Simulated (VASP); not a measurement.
Calculation: vdW-DF2, VASP's PBE PAW potentials (set 64) (plane waves; VASP).

A VASP calculation is set up with these files.

File KPOINTS:
```
k-points along high-symmetry lines
15
Line-mode
Reciprocal
  0.000000   0.000000   0.000000 ! GAMMA
  0.500000   0.000000   0.500000 ! X

  0.500000   0.000000   0.500000 ! X
  0.625000   0.250000   0.625000 ! U

  0.375000   0.375000   0.750000 ! K
  0.000000   0.000000   0.000000 ! GAMMA

  0.000000   0.000000   0.000000 ! GAMMA
  0.500000   0.500000   0.500000 ! L

  0.500000   0.500000   0.500000 ! L
  0.500000   0.250000   0.750000 ! W

  0.500000   0.250000   0.750000 ! W
  0.500000   0.000000   0.500000 ! X
```

### INCAR
```
SYSTEM = ZrN
PREC = Accurate; ENCUT = 520; LREAL = .FALSE.
LASPH = .TRUE.; ICHARG = 11
EDIFF = 1E-7; NELM = 100; ALGO = Normal
LMAXMIX = 4
ISMEAR = 0; SIGMA = 0.05
GGA = ML; LUSE_VDW = .TRUE.; AGGAC = 0.0
ZAB_VDW = -1.8867
LWAVE = .FALSE.; LCHARG = .FALSE.; LORBIT = 11
```

### POSCAR
```
ZrN
1
    0.0000000000     2.3426587566     2.3426587566
    2.3426587566     0.0000000000     2.3426587566
    2.3426587566     2.3426587566     0.0000000000
Zr N
1 1
Direct
  0.0000000000   0.0000000000   0.0000000000
  0.5000000000   0.5000000000   0.5000000000
```

POTCAR, in this order: Zr_sv N (PBE.64 set). Program: vasp_std. Read from the step before: CHGCAR.

The run wrote:

OSZICAR:
```
       N       E                     dE             d eps       ncg     rms          rms(c)
DAV:   1     0.135065226270E+03    0.13507E+03   -0.96740E+03  2176   0.140E+03
DAV:   2    -0.638215980536E+01   -0.14145E+03   -0.13500E+03  2520   0.368E+02
DAV:   3    -0.131688558094E+02   -0.67867E+01   -0.66254E+01  3304   0.719E+01
DAV:   4    -0.133922854726E+02   -0.22343E+00   -0.22268E+00  2708   0.117E+01
DAV:   5    -0.133995202196E+02   -0.72347E-02   -0.72194E-02  3192   0.161E+00
DAV:   6    -0.133996506876E+02   -0.13047E-03   -0.13047E-03  2716   0.190E-01
DAV:   7    -0.133996549785E+02   -0.42909E-05   -0.42916E-05  3212   0.198E-02
DAV:   8    -0.133996550153E+02   -0.36743E-07   -0.36391E-07  2008   0.233E-03
   1 F= -.13399655E+02 E0= -.13397685E+02  d E =-.393969E-02
```

File OUTCAR:
```
 val. band max:       10.9483298104   @ k =   0.5000   0.1786   0.6786

 cond. band min:      10.9800106892   @ k =   0.0000   0.0000   0.0000



 k-point     1 :       0.0000    0.0000    0.0000
  band No.  band energies     occupation
      1     -38.7606      2.00000
      2     -16.3600      2.00000
      3     -16.3600      2.00000
      4     -16.3600      2.00000
      5      -4.5706      2.00000
      6       8.7510      2.00000
      7       8.7510      2.00000
      8       8.7510      2.00000
      9      10.9800      0.83294
     10      10.9800      0.83294
     11      10.9800      0.83294
     12      12.8249      0.00000

 k-point     2 :       0.0357    0.0000    0.0357
  band No.  band energies     occupation
      1     -38.7590      2.00000
      2     -16.3715      2.00000
      3     -16.3634      2.00000
      4     -16.3634      2.00000
      5      -4.5421      2.00000
      6       8.5283      2.00000
      7       8.7010      2.00000
      8       8.7010      2.00000
      9      10.9286      1.78618
     10      11.0817      0.00202
     11      11.0817      0.00202
     12      12.8413      0.00000

 k-point     3 :       0.0714    0.0000    0.0714
  band No.  band energies     occupation
      1     -38.7541      2.00000
      2     -16.4048      2.00000
      3     -16.3736      2.00000
      4     -16.3736      2.00000
      5      -4.4605      2.00000
      6       7.9986      2.00000
      7       8.5775      2.00000
      8       8.5775      2.00000
      9      10.7819      2.00000
     10      11.3582      0.00000
     11      11.3582      0.00000
     12      12.8901      0.00000

 k-point     4 :       0.1071    0.0000    0.1071
  band No.  band energies     occupation
      1     -38.7463      2.00000
      2     -16.4569      2.00000
      3     -16.3899      2.00000
      4     -16.3899      2.00000
      5      -4.3368      2.00000
      6       7.3714      2.00000
      7       8.4285      2.00000
...
```

The density is held fixed in this step, so its total energy and stress have no physical meaning.

The compound is ZrN in the rock salt structure. It was relaxed first, which changed the volume by +7 %. The electron count is odd and the run is not spin-polarised, which forces a metal.
